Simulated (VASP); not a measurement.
Level of theory: PBE GGA, VASP's PBE PAW potentials (set 64) (plane waves; VASP 6.6.1).

VASP input:

**KPOINTS**
```
k-points along high-symmetry lines
15
Line-mode
Reciprocal
  0.000000   0.000000   0.000000 ! GAMMA
  0.000000   0.500000   0.000000 ! X

  0.000000   0.500000   0.000000 ! X
  0.500000   0.500000   0.000000 ! M

  0.500000   0.500000   0.000000 ! M
  0.000000   0.000000   0.000000 ! GAMMA

  0.000000   0.000000   0.000000 ! GAMMA
  0.500000   0.500000   0.500000 ! R

  0.500000   0.500000   0.500000 ! R
  0.000000   0.500000   0.000000 ! X

  0.500000   0.500000   0.500000 ! R
  0.500000   0.500000   0.000000 ! M
```

### INCAR
```
ALGO  =  Normal
EDIFF  =  1E-6
ENCUT  =  400
GGA  =  PE
ICHARG  =  11
ISMEAR  =  0
LASPH  =  .True.
LCHARG  =  .False.
LMAXMIX  =  4
LREAL  =  .False.
LWAVE  =  .False.
NELM  =  100
PREC  =  Accurate
SIGMA  =  0.05
SYSTEM  =  In4AsSb3
```

**POSCAR**
```
In4AsSb3
1
    6.5272847103     0.0000000000     0.0000000000
    0.0000000000     6.5272847103     0.0000000000
    0.0000000000     0.0000000000     6.5272847103
In Sb As
4 3 1
Direct
  0.0084112768   0.9915887232   0.9915887232
  0.4915887232   0.5084112768   0.9915887232
  0.4915887232   0.9915887232   0.5084112768
  0.0084112768   0.5084112768   0.5084112768
  0.2500000000   0.2500000000   0.2500000000
  0.7500000000   0.7500000000   0.2500000000
  0.7500000000   0.2500000000   0.7500000000
  0.2500000000   0.7500000000   0.7500000000
```

POTCAR, in this order: In_d Sb As (PBE.64 set). Program: vasp_std. Read from the step before: CHGCAR.

Output of the run:

File OUTCAR:
```
 ion  position               nearest neighbor table
   1  0.008  0.992  0.992-   8 2.73   6 2.86   7 2.86   5 2.86
   2  0.492  0.508  0.992-   8 2.73   6 2.86   7 2.86   5 2.86
   3  0.492  0.992  0.508-   8 2.73   6 2.86   7 2.86   5 2.86
   4  0.008  0.508  0.508-   8 2.73   6 2.86   7 2.86   5 2.86
   5  0.250  0.250  0.250-   1 2.86   2 2.86   3 2.86   4 2.86
   6  0.750  0.750  0.250-   1 2.86   2 2.86   3 2.86   4 2.86
   7  0.750  0.250  0.750-   1 2.86   2 2.86   3 2.86   4 2.86
   8  0.250  0.750  0.750-   1 2.73   2 2.73   3 2.73   4 2.73
  LATTYP: Found a simple cubic cell.
 ALAT       =     6.5272847103
 Subroutine PRICEL returns:
 Original cell was already a primitive cell.
 Subroutine GETGRP returns: Found 24 space group operations
The static configuration has the point symmetry C_3v.
 The point group associated with its full space group is T_d .
The dynamic configuration has the point symmetry C_3v.
 Subroutine INISYM returns: Found 24 space group operations
   k-points           NKPTS =     90   k-points in BZ     NKDIM =     90   number of bands    NBANDS=     43
   number of dos      NEDOS =    301   number of ions     NIONS =      8
   total plane-waves  NPLWV = 110592
   dimension x,y,z NGX =    48 NGY =   48 NGZ =   48
   dimension x,y,z NGXF=    96 NGYF=   96 NGZF=   96
   ions per type =               4   3   1
   PREC   = accura    normal or accurate (medium, high low for compatibility)
   ISTART =      0    job   : 0-new  1-cont  2-samecut
   ICHARG =     11    charge: 1-file 2-atom 10-const
   ISPIN  =      1    spin polarized calculation?
   LNONCOLLINEAR =      F non collinear calculations
   LSORBIT =      F    spin-orbit coupling
   INIWAV =      1    electr: 0-lowe 1-rand  2-diag
   ENCUT  =  400.0 eV  29.40 Ry    5.42 a.u.  10.64 10.64 10.64*2*pi/ulx,y,z
   NELM   =    100;   NELMIN=  2; NELMDL= -5     # of ELM steps
   EDIFF  = 0.1E-05   stopping-criterion for ELM
   LREAL  =      F    real-space projection
   NLSPLINE    = F    spline interpolate recip. space projectors
   LMAXMIX     =    4 max onsite mixed and CHGCAR
   VOSKOWN=      0    Vosko Wilk Nusair interpolation
   EDIFFG = 0.1E-04   stopping-criterion for IOM
   NSW    =      0    number of steps for IOM
   NBLOCK =      1;   KBLOCK =      1    inner block; outer block
   IBRION =     -1    ionic relax: 0-MD 1-quasi-New 2-CG
   NFREE  =      0    steps in history (QN), initial steepest desc. (CG)
   ISIF   =      2    stress and relaxation
   ISYM   =      2    0-nonsym 1-usesym 2-fastsym
   TEIN   =    0.0    initial temperature
   TEBEG  =    0.0;   TEEND  =   0.0 temperature during run
   SMASS  =  -3.00    Nose mass-parameter (am)
   PSTRESS=    0.0 pullay stress
   NELECT =      72.0000    total number of electrons
   EFERMI =   0.00;   METHOD = LEGACY
   ISMEAR =     0;   SIGMA  =   0.05  broadening in eV -4-tet -1-fermi 0-gaus
   IALGO  =     38    algorithm
   LDIAG  =      T    sub-space diagonalisation (order eigenvalues)
   IMIX   =      4    mixing-type and parameters
     AMIX     =   0.40;   BMIX     =  1.00
     AMIX_MAG =   1.60;   BMIX_MAG =  1.00
     AMIN     =   0.10
   GGA     = PE    functional components
   VOSKOWN =     0    Vosko Wilk Nusair interpolation
   LHFCALC =     F    Hartree Fock is set to
   LHFONE  =     F    Hartree Fock one center treatment
   AEXX    =    0.0000 exact exchange contribution
   IVDW    =     0    specifies the selected vdW correction
   LEPSILON=     F    determine dielectric tensor
   LRPA    =     F    only Hartree local field effects (RPA)
  energy-cutoff  :      400.00
  volume of cell :      278.10
      direct lattice vectors                 reciprocal lattice vectors
     6.527284710  0.000000000  0.000000000     0.153203061  0.000000000  0.000000000
     0.000000000  6.527284710  0.000000000     0.000000000  0.153203061  0.000000000
     0.000000000  0.000000000  6.527284710     0.000000000  0.000000000  0.153203061
 k-point     1 :   0.0000 0.0000 0.0000  plane waves:    5041
 k-point     2 :   0.0000 0.0357 0.0000  plane waves:    5021
 k-point     3 :   0.0000 0.0714 0.0000  plane waves:    5041
...
```

OSZICAR:
```
       N       E                     dE             d eps       ncg     rms          rms(c)
DAV:   1     0.602724688106E+03    0.60272E+03   -0.26948E+04  7740   0.143E+03
DAV:   2     0.426074633256E+02   -0.56012E+03   -0.55132E+03  8107   0.391E+02
DAV:   3    -0.235817137789E+02   -0.66189E+02   -0.64096E+02  9148   0.161E+02
DAV:   4    -0.268746109124E+02   -0.32929E+01   -0.32721E+01  9149   0.390E+01
DAV:   5    -0.270296356119E+02   -0.15502E+00   -0.15477E+00 11921   0.750E+00
DAV:   6    -0.270321610175E+02   -0.25254E-02   -0.25252E-02 11229   0.883E-01
DAV:   7    -0.270322757286E+02   -0.11471E-03   -0.11471E-03 11784   0.193E-01
DAV:   8    -0.270322793941E+02   -0.36655E-05   -0.36657E-05 11072   0.341E-02
DAV:   9    -0.270322795459E+02   -0.15179E-06   -0.15180E-06  6485   0.827E-03
   1 F= -.27032280E+02 E0= -.27029177E+02  d E =-.620466E-02
```

File OUTCAR:
```
 val. band max:        4.2985965650   @ k =   0.0000   0.0000   0.0000

 cond. band min:       4.3208797644   @ k =   0.5000   0.5000   0.4643



 k-point     1 :       0.0000    0.0000    0.0000
  band No.  band energies     occupation
      1     -10.2525      2.00000
      2     -10.2273      2.00000
      3     -10.2273      2.00000
      4     -10.1593      2.00000
      5     -10.1593      2.00000
      6     -10.1593      2.00000
      7     -10.1253      2.00000
      8     -10.1253      2.00000
      9     -10.1253      2.00000
     10     -10.1144      2.00000
     11     -10.1144      2.00000
     12     -10.1144      2.00000
     13     -10.1016      2.00000
     14     -10.1016      2.00000
     15     -10.1016      2.00000
     16     -10.0863      2.00000
     17     -10.0863      2.00000
     18     -10.0763      2.00000
     19     -10.0763      2.00000
     20     -10.0763      2.00000
     21      -6.5058      2.00000
     22      -5.1174      2.00000
     23      -4.2062      2.00000
     24      -4.2062      2.00000
     25      -1.3330      2.00000
     26      -1.3330      2.00000
     27      -1.3330      2.00000
     28       2.1396      2.00000
     29       2.1396      2.00000
     30       2.1396      2.00000
     31       2.2895      2.00000
     32       2.2895      2.00000
     33       2.2895      2.00000
     34       3.6145      2.00000
     35       4.2986      1.18884
     36       4.2986      1.18884
     37       4.2986      1.18884
     38       5.7164      0.00000
     39       5.7164      0.00000
     40       5.7674      0.00000
     41       5.7674      0.00000
     42       5.7674      0.00000
     43       5.9650      0.00000

 k-point     2 :       0.0000    0.0357    0.0000
  band No.  band energies     occupation
      1     -10.2524      2.00000
      2     -10.2272      2.00000
      3     -10.2271      2.00000
      4     -10.1595      2.00000
      5     -10.1591      2.00000
      6     -10.1591      2.00000
...
```

The density is held fixed in this step, so its total energy and stress have no physical meaning. The band edges printed in OUTCAR don't enclose a gap: the threefold level at Γ (bands 35 to 37) is partly filled, so PBE gives zero gap here. PBE is known to close the gaps of InAs and InSb, which are semiconductors in reality. Unless said otherwise, spin-orbit coupling is left out, though it shifts the bands of the heavy elements here.

The structure was generated: In4AsSb3 was put into an ordered model structure (P-43m), which need not be its known phase. It was relaxed first, which changed the volume by +7 %.
